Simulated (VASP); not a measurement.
Write the native input for VASP 6.6.1 that does the following.

| Quantity | Value |
| --- | --- |
| Task | work function |
| Functional | PBE |
| Potentials or basis | VASP PAW PBE potentials, release 64 (V_sv, N, Al) |
| Cutoff | 520 eV |
| k mesh | 11 × 11 × 1 |
| Occupations | methfessel-paxton, width 0.1 eV |
| Spin | no spin polarisation |
| Dipole correction | yes |
| Further INCAR settings | ALGO = Normal; EDIFF = 1e-07 |

The structure of AlVN (an interface model) lies in POSCAR:

```
AlVN                                    
1.0
    2.9124880100      0.0000000000      0.0000000000
    0.0000000000      2.9124880100      0.0000000000
    0.0000000000      0.0000000000     26.0333183600
  V               N               Al            
     4     4     4
Selective dynamics
Direct
     0.0000000000000000    0.0000000000000000    0.2304738799999981   F   F   F
     0.5000000000000000    0.5000000000000000    0.3061801097029107   T   T   T
     0.0000000000000000    0.0000000000000000    0.3915498645587805   T   T   T
     0.5000000000000000    0.5000000000000000    0.4619018581889643   T   T   T
     0.5000000000000000    0.5000000000000000    0.2304738799999981   F   F   F
     0.0000000000000000    0.0000000000000000    0.3068738339214078   T   T   T
     0.5000000000000000    0.5000000000000000    0.3870002941698383   T   T   T
     0.0000000000000000    0.0000000000000000    0.4727682874002512   T   T   T
     0.0000000000000000    0.0000000000000000    0.5484261611438330   T   T   T
     0.5000000000000000    0.5000000000000000    0.6219657150356167   T   T   T
     0.0000000000000000    0.0000000000000000    0.6983030695227304   T   T   T
     0.5000000000000000    0.5000000000000000    0.7744710168944693   T   T   T
```

The cell was built by a generator and needn't be a form met in nature.

These files were run (other wordings do the same):

INCAR

```
SYSTEM = AlVN
PREC = Accurate ; ENCUT = 520
EDIFF = 1E-7 ; ISMEAR = 1
SIGMA = 0.1 ; LREAL = .FALSE.
LASPH = .TRUE. ; NELM = 120
ALGO = Normal ; ISIF = 2
LWAVE = .FALSE. ; LCHARG = .TRUE.
LDIPOL = .TRUE. ; IDIPOL = 3
DIPOL = 0.5 0.5 0.451 ; GGA = PE
LVHAR = .TRUE. ; LVACPOTAV = .TRUE.
KPAR = 4
```

KPOINTS

```
regular mesh
0
G
  11 11 1
  0 0 0
```

Potentials or basis: VASP PAW PBE potentials, release 64 (V_sv, N, Al).

Launch:

```bash
$ cat potpaw_PBE.64/V_sv/POTCAR potpaw_PBE.64/N/POTCAR potpaw_PBE.64/Al/POTCAR > POTCAR
$ mpirun -np 4 vasp_std > vasp.out
```

Results of the run:

```
Largest force          : 1.976 eV/Å
Band gap on the k mesh : none (metal or under the smearing width)
```

Caveat: the run has no spin polarisation.

Wall time 3 min on 4 MPI ranks on AMD EPYC 9R45 (Zen 5) (shared host), peak memory 0.42 GiB a rank.
